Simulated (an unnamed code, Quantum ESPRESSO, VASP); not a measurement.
FeAs2 (P1, 6 atoms in the cell) computed with different codes at matched settings

Self-consistent single point.

```xyz
6
Lattice="5.2461 0.0000 0.0000 0.0000 5.9602 0.0000 0.0000 0.0000 2.8739" Properties=species:S:1:pos:R:3 pbc="T T T"
Fe     0.0251    -0.0286     0.0082
Fe     2.5391     2.9786     1.4290
As     0.9771     2.1625    -0.0473
As     4.3377     3.8138     0.0118
As     3.5380     0.8720     1.4178
As     1.6981     5.1023     1.4913
```

Shared settings, as the unnamed code writes them: kpoints.mp_grid.grid = 3 3 5; magnetization.spin_orbit = true; scf.occupations.method = fermi_dirac; scf.occupations.width = 0.01 eV. Potentials and cutoffs stand in the table.

| code | model | pressure (GPa) | largest force (eV/Å) | gap on the mesh (eV) | cutoff |
|---|---|---|---|---|---|
| Quantum ESPRESSO | LDA (PZ), spin-orbit coupling, PSlibrary fully relativistic ultrasoft (LDA) pseudopotentials | -4.85 | 1.777 | 0.369 | 55 Ry |
| VASP | LDA (PZ), spin-orbit coupling, VASP's LDA PAW potentials (set 64) | -5.39 | 1.715 | 0.325 | 300 eV |
| unnamed code | LDA (PW92) with spin-orbit coupling, PAW files made with PBE | -6.04 | 1.689 | – | 420 eV |

Size of the force on each atom (eV/Å): Sizes of forces hide their directions.

| code | Fe1 | Fe2 | As3 | As4 | As5 | As6 |
|---|---|---|---|---|---|---|
| Quantum ESPRESSO | 0.830 | 1.777 | 1.185 | 0.545 | 0.903 | 0.681 |
| VASP | 0.798 | 1.715 | 1.129 | 0.543 | 0.873 | 0.653 |

A dash marks a value that a program does not give, or that is left out as unsure.

No gap is tabulated for the unnamed code: it is not read from that output, or partly filled or unconverged empty levels leave it unsure.

Gaps are read on the mesh.

The two programs that give a gap on the mesh agree within 0.044 eV.

The unnamed code's pressure is given at a fixed set of plane waves, as the other plane-wave codes print theirs; with its correction for the finite basis it is -5.96 GPa. The same LDA comes in different parametrisations, which differ slightly.

The shared mesh is coarse (it stands for a supercell whose shortest vector is 14 Å), so the values are not converged in it.

VASP's run is marked for a possible Pulay error in its stress at this cutoff; no cutoff test was made.

The starting cell comes from a database of computed structures (which also holds hypothetical and non-ambient phases and stackings), without a prior relaxation at this level. Its atoms were displaced at random from the sites of space group no. 58.

Keys are those of the unnamed code.
